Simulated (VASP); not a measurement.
OSZICAR of a VASP run on HgS (zinc blende):

File OSZICAR:
```
       N       E                     dE             d eps       ncg     rms          rms(c)
DAV:   1     0.115846317344E+03    0.11585E+03   -0.87742E+03  1472   0.124E+03
DAV:   2     0.148893726711E+00   -0.11570E+03   -0.10939E+03  1636   0.284E+02
DAV:   3    -0.508483984235E+01   -0.52337E+01   -0.51913E+01  1721   0.627E+01
DAV:   4    -0.512683637382E+01   -0.41997E-01   -0.41987E-01  1641   0.583E+00
DAV:   5    -0.512746481555E+01   -0.62844E-03   -0.62843E-03  1751   0.712E-01    0.882E+00
DAV:   6    -0.461884185022E+01    0.50862E+00   -0.11475E+00  2169   0.169E+01    0.687E+00
DAV:   7    -0.461653671553E+01    0.23051E-02   -0.19239E-01  1476   0.362E+00    0.356E+00
DAV:   8    -0.461443530795E+01    0.21014E-02   -0.21232E-02  1631   0.213E+00    0.302E-01
DAV:   9    -0.461379979146E+01    0.63552E-03   -0.35134E-03  1664   0.976E-01    0.830E-02
DAV:  10    -0.461385926998E+01   -0.59479E-04   -0.31057E-04  1551   0.183E-01    0.767E-02
DAV:  11    -0.461386283585E+01   -0.35659E-05   -0.13988E-05  1756   0.304E-02    0.767E-02
DAV:  12    -0.461386737654E+01   -0.45407E-05   -0.49847E-06  1546   0.202E-02    0.460E-02
DAV:  13    -0.461388112494E+01   -0.13748E-04   -0.13787E-05  1466   0.309E-02    0.251E-02
DAV:  14    -0.461388094020E+01    0.18475E-06   -0.23382E-07  1676   0.562E-03    0.209E-02
DAV:  15    -0.461388013393E+01    0.80626E-06   -0.21593E-06  1506   0.963E-03    0.573E-03
DAV:  16    -0.461388016770E+01   -0.33771E-07   -0.10347E-07  1038   0.287E-03
   1 F= -.46138802E+01 E0= -.46139258E+01  d E =0.136817E-03
```

Problem. Which electronic solver shows in the log?

Solution. It is blocked Davidson (ALGO = Normal, or the opening steps of other solvers). The INCAR had ALGO = Normal.

Problem. Can the final energy be trusted as converged?

Solution. The run converged. It stopped with EDIFF = 1E-7, NELM = 100 (PW91 GGA, plane waves, VASP's PBE PAW potentials (set 64)).

The compound is HgS in the zinc blende structure, metacinnabar; cinnabar is the stable form. It was relaxed first, which changed the volume by +8 %.
